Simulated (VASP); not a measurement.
# LuCrF6: single point with r2SCAN

LuCrF6:

```
CELL_PARAMETERS angstrom
3.42708 2.04981 2.26693
-3.40191 2.01718 2.25710
-0.01567 -4.04696 2.24404
ATOMIC_POSITIONS crystal
Lu 0.49895 0.50636 0.49641
F 0.25974 0.87061 0.25456
F 0.26849 0.27287 0.88789
F 0.89816 0.27032 0.27362
F 0.76105 0.11482 0.73486
F 0.11798 0.75572 0.75241
F 0.74701 0.71925 0.12051
Cr 0.99877 0.00002 0.02358
```

The cell was built by a generator and needn't be a form met in nature.

| Property | Result |
| --- | --- |
| Program | VASP 6.6.1 |
| Task | single point |
| Functional | r2SCAN |
| Potentials or basis | VASP PAW PBE potentials, release 64 (Lu, F, Cr_pv) |
| Cutoff | 520 eV |
| k mesh | 4 × 4 × 4, shifted |
| Occupations | fermi-dirac, width 0.1 eV |
| Spin | no spin polarisation |
| Dipole correction | no |
| Further INCAR settings | ALGO = Normal; EDIFF = 1e-07; NBANDS = 50 |

The pressure is 9.8 GPa. The largest force is 6.629 eV/Å and the band gap on the k mesh is none (metal or under the smearing width).

Forces on the atoms (eV/Å):
```
Lu  -0.169 -0.096  0.046
F    4.673 -2.717  3.836
F    0.186  1.315  2.046
F   -3.372 -2.155  2.828
F   -2.971  1.216 -2.834
F    3.004  2.056 -3.204
F   -0.557 -2.752 -2.148
Cr  -0.793  3.133 -0.570
```

Stress tensor (GPa, compression positive):
```
15.71 -1.54 -0.41
-1.54  2.39 -4.31
-0.41 -4.31 11.15
```

Levels at points of the mesh, in eV from the Fermi level:
```tsv
k point	band 35	band 36	band 37	band 38	band 39	band 40	band 41	band 42	band 43	band 44
(0.00, 0.12, 0.12)	-5.90	-5.59	-5.40	-4.80	-0.21	-0.08	0.03	1.31	1.90	2.05
```

It took 10 min on 1 thread of Intel(R) Xeon(R) 6975P-C (Granite Rapids), with other jobs on the host, peak memory 0.31 GiB.

Caveat: the PAW data sets were made with another functional, which shifts forces and pressure a little; an odd number of electrons without spin polarisation forces a metal; a magnetic or distorted state may lie lower; the run has no spin polarisation; semilocal functionals often make such compounds metallic where correlation or magnetic order opens a gap, which also shifts bond lengths. With open d or f shells a metallic result of r2SCAN can be an artefact of self-interaction; +U or a hybrid may open a gap.
